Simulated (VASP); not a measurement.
Output of a VASP run:

**OUTCAR**
```
 ion  position               nearest neighbor table
   1  0.000  0.000  0.000-   3 1.96   6 1.96   5 1.99   4 1.99   4 1.99   5 1.99
   2  0.500  0.500  0.500-   4 1.96   5 1.96   3 1.99   6 1.99   3 1.99   6 1.99
   3  0.309  0.309  0.000-   1 1.96   2 1.99   2 1.99
   4  0.809  0.191  0.500-   2 1.96   1 1.99   1 1.99
   5  0.191  0.809  0.500-   2 1.96   1 1.99   1 1.99
   6  0.691  0.691  0.000-   1 1.96   2 1.99   2 1.99
  LATTYP: Found a simple tetragonal cell.
 ALAT       =     4.4853696423
 C/A-ratio  =     0.7048319332
 Subroutine PRICEL returns:
 Original cell was already a primitive cell.
 Subroutine GETGRP returns: Found 16 space group operations
The static configuration has the point symmetry D_2h.
 The point group associated with its full space group is D_4h.
The dynamic configuration has the point symmetry D_2h.
 Subroutine INISYM returns: Found 16 space group operations
 Subroutine IBZKPT returns following result:
 Found     60 irreducible k-points:

 Following reciprocal coordinates:
            Coordinates               Weight
  0.000000  0.000000  0.000000      1.000000
  0.142857  0.000000  0.000000      4.000000
  0.285714  0.000000  0.000000      4.000000
  0.428571  0.000000  0.000000      4.000000
  0.142857  0.142857  0.000000      4.000000
  0.285714  0.142857  0.000000      8.000000
  0.428571  0.142857  0.000000      8.000000
  0.285714  0.285714  0.000000      4.000000
  0.428571  0.285714  0.000000      8.000000
  0.428571  0.428571  0.000000      4.000000
  0.000000  0.000000  0.100000      2.000000
  0.142857  0.000000  0.100000      8.000000
  0.285714  0.000000  0.100000      8.000000
  0.428571  0.000000  0.100000      8.000000
  0.142857  0.142857  0.100000      8.000000
  0.285714  0.142857  0.100000     16.000000
  0.428571  0.142857  0.100000     16.000000
  0.285714  0.285714  0.100000      8.000000
  0.428571  0.285714  0.100000     16.000000
  0.428571  0.428571  0.100000      8.000000
  0.000000  0.000000  0.200000      2.000000
  0.142857  0.000000  0.200000      8.000000
  0.285714  0.000000  0.200000      8.000000
  0.428571  0.000000  0.200000      8.000000
  0.142857  0.142857  0.200000      8.000000
  0.285714  0.142857  0.200000     16.000000
  0.428571  0.142857  0.200000     16.000000
  0.285714  0.285714  0.200000      8.000000
  0.428571  0.285714  0.200000     16.000000
  0.428571  0.428571  0.200000      8.000000
  0.000000  0.000000  0.300000      2.000000
  0.142857  0.000000  0.300000      8.000000
  0.285714  0.000000  0.300000      8.000000
  0.428571  0.000000  0.300000      8.000000
  0.142857  0.142857  0.300000      8.000000
  0.285714  0.142857  0.300000     16.000000
  0.428571  0.142857  0.300000     16.000000
  0.285714  0.285714  0.300000      8.000000
  0.428571  0.285714  0.300000     16.000000
  0.428571  0.428571  0.300000      8.000000
   k-points           NKPTS =     60   k-points in BZ     NKDIM =     60   number of bands    NBANDS=     25
   number of dos      NEDOS =    301   number of ions     NIONS =      6
   total plane-waves  NPLWV =  36288
   dimension x,y,z NGX =    36 NGY =   36 NGZ =   28
   dimension x,y,z NGXF=    72 NGYF=   72 NGZF=   56
   ions per type =               2   4
   PREC   = accura    normal or accurate (medium, high low for compatibility)
   ISTART =      0    job   : 0-new  1-cont  2-samecut
   ICHARG =      2    charge: 1-file 2-atom 10-const
   ISPIN  =      1    spin polarized calculation?
   LNONCOLLINEAR =      F non collinear calculations
   LSORBIT =      F    spin-orbit coupling
   INIWAV =      1    electr: 0-lowe 1-rand  2-diag
   ENCUT  =  620.0 eV  45.57 Ry    6.75 a.u.   9.11  9.11  6.42*2*pi/ulx,y,z
   NELM   =    100;   NELMIN=  2; NELMDL= -5     # of ELM steps
   EDIFF  = 0.1E-05   stopping-criterion for ELM
   LREAL  =      F    real-space projection
   NLSPLINE    = F    spline interpolate recip. space projectors
...
```

**OSZICAR**
```
...
DAV:   7    -0.454173615555E+02   -0.34700E-05   -0.58259E-06  3379   0.162E-02    0.695E-03
DAV:   8    -0.454173618895E+02   -0.33404E-06   -0.13287E-06  1907   0.131E-02
   2 F= -.43525219E+02 E0= -.43525394E+02  d E =0.541597E-01
       N       E                     dE             d eps       ncg     rms          rms(c)
DAV:   1    -0.457541513032E+02   -0.33679E+00   -0.71210E+00  3060   0.266E+01    0.526E+00
DAV:   2    -0.455790942488E+02    0.17506E+00   -0.41441E-01  3006   0.479E+00    0.303E+00
DAV:   3    -0.455499864331E+02    0.29108E-01   -0.13864E-01  3893   0.350E+00    0.103E+00
DAV:   4    -0.455495536882E+02    0.43274E-03   -0.39853E-03  3574   0.525E-01    0.425E-01
DAV:   5    -0.455493978356E+02    0.15585E-03   -0.63321E-04  3524   0.145E-01    0.157E-02
DAV:   6    -0.455494013914E+02   -0.35557E-05   -0.40116E-05  4432   0.553E-02    0.144E-02
DAV:   7    -0.455494006408E+02    0.75057E-06   -0.77858E-06  3307   0.218E-02
   3 F= -.43594823E+02 E0= -.43594995E+02  d E =-.154445E-01
       N       E                     dE             d eps       ncg     rms          rms(c)
DAV:   1    -0.455488163567E+02    0.58503E-03   -0.66510E-04  3053   0.258E-01    0.528E-02
DAV:   2    -0.455487993040E+02    0.17053E-04   -0.42964E-05  3087   0.476E-02    0.299E-02
DAV:   3    -0.455487968456E+02    0.24584E-05   -0.12896E-05  3746   0.367E-02    0.953E-03
DAV:   4    -0.455487969852E+02   -0.13957E-06   -0.25521E-07  1629   0.528E-03
   4 F= -.43594823E+02 E0= -.43594995E+02  d E =-.154443E-01
       N       E                     dE             d eps       ncg     rms          rms(c)
DAV:   1    -0.455500759008E+02   -0.12791E-02   -0.27158E-01  3000   0.411E+00    0.453E-01
DAV:   2    -0.455481150202E+02    0.19609E-02   -0.86463E-03  4035   0.850E-01    0.276E-01
DAV:   3    -0.455471808251E+02    0.93420E-03   -0.18161E-03  3969   0.339E-01    0.935E-02
DAV:   4    -0.455471481288E+02    0.32696E-04   -0.23956E-04  3877   0.123E-01    0.348E-02
DAV:   5    -0.455471452417E+02    0.28871E-05   -0.15793E-05  4068   0.411E-02    0.616E-03
DAV:   6    -0.455471451447E+02    0.97023E-07   -0.10573E-06  1864   0.978E-03
   5 F= -.43595320E+02 E0= -.43595386E+02  d E =-.497407E-03
       N       E                     dE             d eps       ncg     rms          rms(c)
DAV:   1    -0.455485449400E+02   -0.13997E-02   -0.35516E-02  3000   0.149E+00    0.164E-01
DAV:   2    -0.455482878832E+02    0.25706E-03   -0.11256E-03  4027   0.308E-01    0.101E-01
DAV:   3    -0.455481652878E+02    0.12260E-03   -0.23922E-04  3969   0.123E-01    0.340E-02
DAV:   4    -0.455481606350E+02    0.46528E-05   -0.31046E-05  3890   0.447E-02    0.130E-02
DAV:   5    -0.455481599210E+02    0.71399E-06   -0.16773E-06  1923   0.154E-02
   6 F= -.43595554E+02 E0= -.43595659E+02  d E =-.731834E-03
       N       E                     dE             d eps       ncg     rms          rms(c)
DAV:   1    -0.455491755952E+02   -0.10150E-02   -0.82803E-02  3000   0.227E+00    0.122E-01
DAV:   2    -0.455491827073E+02   -0.71121E-05   -0.17046E-03  4044   0.369E-01    0.102E-01
DAV:   3    -0.455491457250E+02    0.36982E-04   -0.44790E-05  3950   0.578E-02    0.543E-02
DAV:   4    -0.455491331777E+02    0.12547E-04   -0.18838E-05  3755   0.335E-02    0.104E-02
DAV:   5    -0.455491330691E+02    0.10860E-06   -0.11964E-06  1583   0.116E-02
   7 F= -.43595810E+02 E0= -.43595921E+02  d E =-.255408E-03
```

OUTCAR:
```
------------------------ aborting loop because EDIFF is reached ----------------------------------------
  FORCE on cell =-STRESS in cart. coord.  units (eV):
  Direction    XX          YY          ZZ          XY          YZ          ZX
  --------------------------------------------------------------------------------------
  Total        1.9055103      1.9055103      1.9041046      0.0000000      0.0000000      0.0000000
  in kB       48.7761134     48.7761134     48.7401309      0.0000000      0.0000000      0.0000000
  external PRESSURE =      -1.2358808 kB  Pullay stress =      50.0000000 kB
  volume of cell :       62.59
      direct lattice vectors                 reciprocal lattice vectors
     4.454721380  0.000000000  0.000000000     0.224480930  0.000000000  0.000000000
    -0.000000000  4.454721380  0.000000000    -0.000000000  0.224480930  0.000000000
     0.000000000  0.000000000  3.154086431     0.000000000  0.000000000  0.317049016
  FREE ENERGIE OF THE ION-ELECTRON SYSTEM (eV)
  ---------------------------------------------------
  free  energy   TOTEN  =       -45.5491330691 eV

  energy  without entropy=      -45.5494662163  energy(sigma->0) =      -45.54924412
  enthalpy is  TOTEN    =       -43.5958098859 eV   P V=        1.9533231832

 reached required accuracy - stopping structural energy minimisation
```
(Selected blocks of OUTCAR.)

### POSCAR
```
IrO2
1
    4.4853696423     0.0000000000     0.0000000000
    0.0000000000     4.4853696423     0.0000000000
    0.0000000000     0.0000000000     3.1614317563
Ir O
2 4
Direct
  0.0000000000   0.0000000000   0.0000000000
  0.5000000000   0.5000000000   0.5000000000
  0.3087585928   0.3087585928   0.0000000000
  0.8087585928   0.1912414072   0.5000000000
  0.1912414072   0.8087585928   0.5000000000
  0.6912414072   0.6912414072   0.0000000000
```

Write an INCAR and KPOINTS that could have produced this output.

One answer among several that fit: the input of the run itself, PBEsol GGA, plane waves, VASP's PBE PAW potentials (set 64).

### KPOINTS
```
Automatic mesh
0
Gamma
7 7 10
0 0 0
```

INCAR:
```
LASPH=.TRUE.   ! aspherical one-centre terms
PREC=Accurate
ENCUT=620
SIGMA=0.1
ISMEAR=1
NELM=100   ! most electronic steps
GGA=PS   ! PBEsol
SYSTEM=IrO2
NSW=40   ! most ionic steps
LMAXMIX=6
LWAVE=.FALSE.
IBRION=2
ALGO=Normal
EDIFF=1E-6   ! SCF stop (eV)
ISIF=3   ! ions, shape and volume
LCHARG=.FALSE.
LREAL=.FALSE.   ! projection in real space or not
EDIFFG=-0.02   ! ionic stop
PSTRESS=50   ! kbar
```

POTCAR, in this order: Ir O (PBE.64 set). Program: vasp_std.

The compound is IrO2 in the rutile structure. This run relaxes it under an external pressure of 5 GPa. Symmetry was kept, so distortions that lower it aren't found.
